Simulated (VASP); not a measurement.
# VBi2ClO4 (P4/mmm) in VASP: a series of runs

One crystal, VBi2ClO4, is run at these levels: PBEsol; tasks: single point, relaxation of cell and atoms.

All numbers are computed with VASP 6.6.1; they aren't measurements. Logs are shortened: lines on timing, memory, paths and dates and some standing lists are left out, and cuts for length are marked.

### 1 The crystal as given

The structure is tetragonal, space group P4/mmm (No. 123). The conventional cell has a = 3.674 Å, b = 3.674 Å, c = 8.684 Å, α = 90.00°, β = 90.00°, γ = 90.00°. Around O (site symmetry 2mm) lie 2 V at 2.18 Å and 2 Bi at 2.20 Å and 1 O at 2.34 Å. V (site symmetry 4/mmm) is surrounded by 8 O at 2.18 Å. Cl (site symmetry 4/mmm) is surrounded by 8 Bi at 3.26 Å and 8 O at 3.66 Å and 4 Cl at 3.67 Å. Bi (site symmetry 4mm) is surrounded by 4 O at 2.20 Å.

The cell was built by a generator and needn't be a form met in nature.

### 2 Single point, PBEsol

Contents of INCAR:

```
  PREC = Accurate
  ENCUT = 520
  EDIFF = 1E-6
  ISMEAR = 0
  SIGMA = 0.0742
  LREAL = F
  LASPH = T
  NELM = 100
  ALGO = Fast
  ISIF = 2
  LWAVE = F
  LCHARG = F
  GGA = PS
  NBANDS = 47
```

Contents of KPOINTS:

```
Automatic mesh
0
Gamma
  8 8 4
```

Contents of POSCAR:

```
VBi2ClO4
1.0
    3.6737814816      0.0000000000      0.0000000000
    0.0000000000      3.6737814816      0.0000000000
    0.0000000000      0.0000000000      8.6839770369
O V Cl Bi
4 1 1 2
Direct
    0.5000000000      0.0000000000      0.8649910710
    0.0000000000      0.5000000000      0.8649910710
    0.5000000000      0.0000000000      0.1350089290
    0.0000000000      0.5000000000      0.1350089290
    0.0000000000      0.0000000000      0.0000000000
    0.0000000000      0.0000000000      0.5000000000
    0.5000000000      0.5000000000      0.7262170767
    0.5000000000      0.5000000000      0.2737829233
```

Potentials or basis: VASP PAW PBE potentials, release 64 (O, V_sv, Cl, Bi_d).

Started as:

```bash
cat potpaw_PBE.64/O/POTCAR potpaw_PBE.64/V_sv/POTCAR potpaw_PBE.64/Cl/POTCAR potpaw_PBE.64/Bi_d/POTCAR > POTCAR
mpirun -np 1 vasp_std > vasp.out
```

OUTCAR:

```text
PREC = Accurate
   ENCUT = 520
   EDIFF = 1E-6
   ISMEAR = 0
   LREAL = F
   LASPH = T
   NELM = 100
   ISIF = 2
   GGA = PS

 ion  position               nearest neighbor table
   1  0.500  0.000  0.865-   5 2.18   5 2.18   7 2.20   7 2.20
   2  0.000  0.500  0.865-   5 2.18   5 2.18   7 2.20   7 2.20
   3  0.500  0.000  0.135-   5 2.18   5 2.18   8 2.20   8 2.20
   4  0.000  0.500  0.135-   5 2.18   5 2.18   8 2.20   8 2.20
   5  0.000  0.000  0.000-   1 2.18   2 2.18   3 2.18   4 2.18   2 2.18   4 2.18   1 2.18   3 2.18

   6  0.000  0.000  0.500-   7 3.26   8 3.26   7 3.26   8 3.26   7 3.26   8 3.26   7 3.26   8 3.26

   7  0.500  0.500  0.726-   1 2.20   2 2.20   1 2.20   2 2.20   6 3.26   6 3.26   6 3.26   6 3.26

   8  0.500  0.500  0.274-   3 2.20   4 2.20   3 2.20   4 2.20   6 3.26   6 3.26   6 3.26   6 3.26

  LATTYP: Found a simple tetragonal cell.
 ALAT       =     3.6737814816
 C/A-ratio  =     2.3637707034

  Lattice vectors:

 A1 = (   3.6737814816,   0.0000000000,   0.0000000000)
 A2 = (   0.0000000000,   3.6737814816,   0.0000000000)
 A3 = (   0.0000000000,   0.0000000000,   8.6839770369)

Analysis of symmetry for initial positions (statically):
=====================================================================
 Subroutine PRICEL returns:
 Original cell was already a primitive cell.

 Routine SETGRP: Setting up the symmetry group for a
 simple tetragonal supercell.

 Subroutine GETGRP returns: Found 16 space group operations
 (whereof 16 operations were pure point group operations)
 out of a pool of 16 trial point group operations.

The static configuration has the point symmetry D_4h.

Analysis of symmetry for dynamics (positions and initial velocities):
=====================================================================
 Subroutine PRICEL returns:
 Original cell was already a primitive cell.

 Routine SETGRP: Setting up the symmetry group for a
 simple tetragonal supercell.

 Subroutine GETGRP returns: Found 16 space group operations
 (whereof 16 operations were pure point group operations)
 out of a pool of 16 trial point group operations.

The dynamic configuration has the point symmetry D_4h.

 Subroutine INISYM returns: Found 16 space group operations
 (whereof 16 operations are pure point group operations),
 and found     1 'primitive' translations

[... 105 lines left out ...]
   NELM   =    100;   NELMIN=  2; NELMDL= -5     # of ELM steps
   EDIFF  = 0.1E-05   stopping-criterion for ELM
   LREAL  =      F    real-space projection
   EDIFFG = 0.1E-04   stopping-criterion for IOM
   NSW    =      0    number of steps for IOM
   IBRION =     -1    ionic relax: 0-MD 1-quasi-New 2-CG
   NFREE  =      0    steps in history (QN), initial steepest desc. (CG)
   ISIF   =      2    stress and relaxation
   ISYM   =      2    0-nonsym 1-usesym 2-fastsym
   POTIM  = 0.5000    time-step for ionic-motion
   TEBEG  =    0.0;   TEEND  =   0.0 temperature during run
   PSTRESS=    0.0 pullay stress
   NELECT =      74.0000    total number of electrons
   NUPDOWN=      -1.0000    fix difference up-down
   EMIN   =  10.00;   EMAX   =-10.00  energy-range for DOS
   EFERMI =   0.00;   METHOD = LEGACY
   ISMEAR =     0;   SIGMA  =   0.07  broadening in eV -4-tet -1-fermi 0-gaus
   EFERMI_NEDOS =   21; number of points for ismear=-14 and -15
   IALGO  =     68    algorithm
   IMIX   =      4    mixing-type and parameters
     AMIX     =   0.40;   BMIX     =  1.00
     AMIX_MAG =   1.60;   BMIX_MAG =  1.00
  volume/ion in A,a.u.               =      14.65        98.87
  Fermi-wavevector in a.u.,A,eV,Ry     =   1.404441  2.654009 26.836890  1.972456
  Thomas-Fermi vector in A             =   2.527003
   LORBIT       =      0    0 simple, 1 ext, 2 COOP (PROOUT), +10 PAW based schemes
   GGA     = PS    functional components
   LHFCALC =     F    Hartree Fock is set to
   AEXX    =    0.0000 exact exchange contribution
   IVDW    =     0    specifies the selected vdW correction
   LEPSILON=     F    determine dielectric tensor
   LRPA    =     F    only Hartree local field effects (RPA)
 non-spin polarized calculation
 RMM-DIIS sequential band-by-band and
 Gauss-broadening in eV      SIGMA  =   0.07
  energy-cutoff  :      520.00
  volume of cell :      117.20
 maximum number of plane-waves:      3216
 NGX is ok and might be reduce to    28
   NGX = 13   NGY = 13   NGZ = 33

 number of electron      73.9999998 magnetization

 Free energy of the ion-electron system (eV)
  ---------------------------------------------------
  ext. energy  EPLUGINS =         0.00000000
  ---------------------------------------------------
  free energy    TOTEN  =       -52.09194847 eV

  energy without entropy =      -52.05445393  energy(sigma->0) =      -52.07320120

 E-fermi :   8.2645     XC(G=0): -11.2058

 val. band max:        8.2627005131   @ k =   0.2500   0.0000   0.0000
 cond. band min:       8.2655774663   @ k =   0.1250   0.1250   0.0000
 fundamental gap:      0.0028769532
 Fermi energy:         8.2644624244

 k-point     1 :       0.0000    0.0000    0.0000
  band No.  band energies     occupation
      1     -56.8764      2.00000
      2     -30.8029      2.00000
      3     -30.8029      2.00000
      4     -30.7757      2.00000
      5     -16.1443      2.00000
      6     -16.1322      2.00000
[... 1189 lines left out ...]
     46      12.3001      0.00000
     47      12.6377      0.00000

 [... further k-points ...]
[... 5 lines left out ...]
  --------------------------------------------------------------------------------------
  -------------------------------------------------------------------------------------
  Total        0.1860794      0.1860794      0.1728451      0.0000000     -0.0000000      0.0000000
  in kB        2.5436865      2.5436865      2.3627746      0.0000000     -0.0000000      0.0000000
  external PRESSURE =       2.4833826 kB  Pullay stress =       0.0000000 kB

 VOLUME and BASIS-vectors are now :
 -----------------------------------------------------------------------------
  energy-cutoff  :      520.00
  volume of cell :      117.20
      direct lattice vectors                 reciprocal lattice vectors
     3.673781482  0.000000000  0.000000000     0.272199096  0.000000000  0.000000000
     0.000000000  3.673781482  0.000000000     0.000000000  0.272199096  0.000000000
     0.000000000  0.000000000  8.683977037     0.000000000  0.000000000  0.115154611

 POSITION                                       TOTAL-FORCE (eV/Angst)
 -----------------------------------------------------------------------------------
      1.83689      0.00000      7.51156         0.000000      0.000000      0.016596
      0.00000      1.83689      7.51156         0.000000      0.000000      0.016596
      1.83689      0.00000      1.17241         0.000000      0.000000     -0.016596
      0.00000      1.83689      1.17241         0.000000      0.000000     -0.016596
      0.00000      0.00000      0.00000         0.000000      0.000000      0.000000
      0.00000      0.00000      4.34199         0.000000      0.000000      0.000000
      1.83689      1.83689      6.30645         0.000000     -0.000000     -0.074548
      1.83689      1.83689      2.37752        -0.000000     -0.000000      0.074548
 -----------------------------------------------------------------------------------
    total drift:                                0.000000      0.000000      0.000000

  FREE ENERGIE OF THE ION-ELECTRON SYSTEM (eV)
  ---------------------------------------------------
  free  energy   TOTEN  =       -52.0919484681 eV

  energy  without entropy=      -52.0544539324  energy(sigma->0) =      -52.07320120
```

OSZICAR:

```text
N       E                     dE             d eps       ncg     rms          rms(c)
DAV:   1     0.100478024845E+04    0.10048E+04   -0.37184E+04  4230   0.189E+03
DAV:   2     0.102786951853E+03   -0.90199E+03   -0.86406E+03  4350   0.561E+02
DAV:   3    -0.529366461848E+02   -0.15572E+03   -0.14828E+03  5170   0.217E+02
[... 11 lines left out ...]
RMM:  15    -0.520919869972E+02   -0.47805E-04   -0.22746E-04  6228   0.810E-02    0.113E-01
RMM:  16    -0.520919481343E+02    0.38863E-04   -0.39891E-05  5724   0.358E-02    0.177E-02
RMM:  17    -0.520919500703E+02   -0.19360E-05   -0.11683E-05  5585   0.186E-02    0.282E-02
RMM:  18    -0.520919482487E+02    0.18216E-05   -0.20978E-06  3577   0.865E-03    0.508E-03
RMM:  19    -0.520919484681E+02   -0.21936E-06   -0.85706E-07  2815   0.638E-03
   1 F= -.52091948E+02 E0= -.52073201E+02  d E =-.374945E-01
```

It took 2.9 min on 1 thread of Intel Xeon 6975P-C (Granite Rapids), shared host; peak memory 0.38 GiB.

Results:

| Property | Result |
| --- | --- |
| Free energy | -52.0919 eV |
| Pressure | 0.2 GPa |
| Largest force | 0.075 eV/Å |
| Band gap on the k mesh | none (metal or under the smearing width) |

Forces in eV/Å, atoms in the order of the input:
```
O    0.000  0.000  0.017
O    0.000  0.000  0.017
O    0.000  0.000 -0.017
O    0.000  0.000 -0.017
V    0.000  0.000  0.000
Cl   0.000  0.000  0.000
Bi   0.000  0.000 -0.075
Bi   0.000  0.000  0.075
```

Levels at points of the mesh, in eV from the Fermi level:
```tsv
k point	band 34	band 35	band 36	band 37	band 38	band 39	band 40	band 41
(0.00, 0.00, 0.00)	-3.40	-2.80	-2.19	-0.56	-0.21	0.37	1.78	1.78
(0.50, 0.00, 0.00)	-3.72	-2.85	-2.66	-0.21	-0.07	0.11	1.10	2.16
(0.50, 0.50, 0.00)	-3.08	-2.78	-2.41	-0.18	-0.09	0.36	0.36	1.96
(0.00, 0.00, 0.50)	-3.41	-2.87	-2.81	-0.21	0.15	0.37	1.74	1.88
(0.50, 0.00, 0.50)	-4.04	-3.95	-2.17	-0.19	0.13	1.03	1.11	1.37
(0.50, 0.50, 0.50)	-3.08	-2.78	-2.41	-0.07	0.26	0.68	0.68	0.87
```

Caveat: the PAW data sets were made with another functional, which shifts forces and pressure a little; spin-orbit coupling is left out, which moves the levels of the heavy elements; the run has no spin polarisation; semilocal functionals often make such compounds metallic where correlation or magnetic order opens a gap, which also shifts bond lengths.

### 3 Relaxation of cell and atoms, PBEsol

This run uses another cell than the first one, of 15.54 Å³/atom, 1.060 times its volume.

Contents of INCAR:

```
  ALGO = Fast
  EDIFF = 1E-7
  EDIFFG = -0.01
  ENCUT = 600
  GGA = PS
  IBRION = 2
  ISIF = 3
  ISMEAR = 0
  LASPH = T
  LCHARG = F
  LREAL = F
  LWAVE = F
  NELM = 80
  NSW = 100
  PREC = Accurate
  SIGMA = 0.0742
```

Contents of KPOINTS:

```
k-points
0
Gamma
  8 8 4
```

Contents of POSCAR:

```
VBi2ClO4
1.0
    3.7820560000      0.0000000000      0.0000000000
    0.0000000000      3.7820560000      0.0000000000
    0.0000000000      0.0000000000      8.6887680000
O V Cl Bi
4 1 1 2
Direct
    0.5000000000      0.0000000000      0.8390000000
    0.0000000000      0.5000000000      0.8390000000
    0.5000000000      0.0000000000      0.1610000000
    0.0000000000      0.5000000000      0.1610000000
    0.0000000000      0.0000000000      0.0000000000
    0.0000000000      0.0000000000      0.5000000000
    0.5000000000      0.5000000000      0.7151000000
    0.5000000000      0.5000000000      0.2849000000
```

Potentials or basis: VASP PAW PBE potentials, release 64 (O, V_sv, Cl, Bi_d).

Started as:

```bash
cat potpaw_PBE.64/O/POTCAR potpaw_PBE.64/V_sv/POTCAR potpaw_PBE.64/Cl/POTCAR potpaw_PBE.64/Bi_d/POTCAR > POTCAR
mpirun -np 1 vasp_std > vasp.out
```

Run time: 36 min. Hardware: 1 thread of Intel Xeon 6975P-C (Granite Rapids), shared host; peak memory 0.44 GiB.

The run converged. Its results:

```yaml
Free_energy: -52.1116 eV
Relaxed_volume: 14.63 Å³/atom
Relaxed_cell: a = 3.676 Å, b = 3.676 Å, c = 8.663 Å, α = 90.00°, β = 90.00°, γ = 90.00°
Space_group_after_relaxing_to_0.05_Å: P4/mmm (No. 123)
Energy_gained_by_relaxing: 136.1 meV/atom
Ionic_steps: 17
Pressure_after_relaxing: 0.0 GPa
Largest_force_after_relaxing: 0.010 eV/Å
Band_gap_on_the_k_mesh: none (metal or under the smearing width)
```

Forces in eV/Å, atoms in the order of the input:
```
O    0.000  0.000  0.010
O    0.000  0.000  0.010
O    0.000  0.000 -0.010
O    0.000  0.000 -0.010
V    0.000  0.000  0.000
Cl   0.000  0.000  0.000
Bi   0.000  0.000 -0.005
Bi   0.000  0.000  0.005
```

The path:
| step | energy change (eV) | largest force (eV/Å) | pressure (GPa) | volume (Å³) |
| --- | --- | --- | --- | --- |
| 1 | 0.0000 | 2.1125 | -5.50 | 124.28 |
| 2 | -0.8603 | 0.8357 | -1.19 | 114.93 |
| 3 | -0.9216 | 0.8332 | 1.34 | 111.79 |
| 4 | -0.9222 | 0.7970 | 1.10 | 112.05 |
| 5 | -0.9980 | 0.4360 | 0.88 | 113.08 |
| 6 | -1.0311 | 0.0677 | 0.79 | 114.34 |
| 7 | -1.0760 | 0.0959 | -0.61 | 116.52 |
| 8 | -1.0809 | 0.1387 | -1.25 | 117.63 |
| 9 | -1.0770 | 0.3211 | 1.82 | 115.93 |
| 10 | -1.0868 | 0.1318 | 0.06 | 116.89 |
| 11 | -1.0886 | 0.0702 | 0.10 | 116.73 |
| 12 | -1.0888 | 0.0427 | 0.09 | 116.76 |
| 13 | -1.0890 | 0.0234 | 0.00 | 116.92 |
| 14 | -1.0890 | 0.0160 | -0.03 | 116.98 |
| 15 | -1.0891 | 0.0202 | 0.08 | 116.97 |
| 16 | -1.0891 | 0.0126 | 0.06 | 116.97 |
| 17 | -1.0891 | 0.0098 | 0.01 | 117.04 |

Final structure:
```cif
data_structure
_symmetry_space_group_name_H-M 'P 1'
_symmetry_Int_Tables_number 1
_cell_length_a 3.6757
_cell_length_b 3.6757
_cell_length_c 8.6631
_cell_angle_alpha 90.000
_cell_angle_beta 90.000
_cell_angle_gamma 90.000
_cell_volume 117.04
loop_
_atom_site_label
_atom_site_type_symbol
_atom_site_fract_x
_atom_site_fract_y
_atom_site_fract_z
_atom_site_occupancy
O1 O 0.50000 0.00000 0.86457 1
O2 O 0.00000 0.50000 0.86457 1
O3 O 0.50000 0.00000 0.13543 1
O4 O 0.00000 0.50000 0.13543 1
V1 V 0.00000 0.00000 0.00000 1
Cl1 Cl 0.00000 0.00000 0.50000 1
Bi1 Bi 0.50000 0.50000 0.72531 1
Bi2 Bi 0.50000 0.50000 0.27469 1
```

Levels at points of the mesh, in eV from the Fermi level:
```
           k point  band 33  band 34  band 35  band 36  band 37  band 38  band 39  band 40  band 41  band 42
(0.00, 0.00, 0.00)    -3.39    -3.39    -2.80    -2.19    -0.57    -0.21     0.37     1.77     1.77     1.86
(0.50, 0.00, 0.00)    -4.07    -3.71    -2.85    -2.65    -0.21    -0.07     0.10     1.10     2.15     2.43
(0.50, 0.50, 0.00)    -3.98    -3.07    -2.77    -2.41    -0.18    -0.09     0.36     0.36     1.96     2.07
(0.00, 0.00, 0.50)    -3.40    -3.40    -2.88    -2.80    -0.21     0.15     0.36     1.76     1.88     1.91
(0.50, 0.00, 0.50)    -4.18    -4.08    -3.94    -2.17    -0.19     0.13     1.04     1.11     1.37     2.16
(0.50, 0.50, 0.50)    -3.98    -3.07    -2.77    -2.41    -0.07     0.26     0.68     0.68     0.87     0.87
```

Caveat: the PAW data sets were made with another functional, which shifts forces and pressure a little; spin-orbit coupling is left out, which moves the levels of the heavy elements; the run has no spin polarisation; semilocal functionals often make such compounds metallic where correlation or magnetic order opens a gap, which also shifts bond lengths. With open d or f shells a metallic result of PBEsol can be an artefact of self-interaction; +U or a hybrid may open a gap.
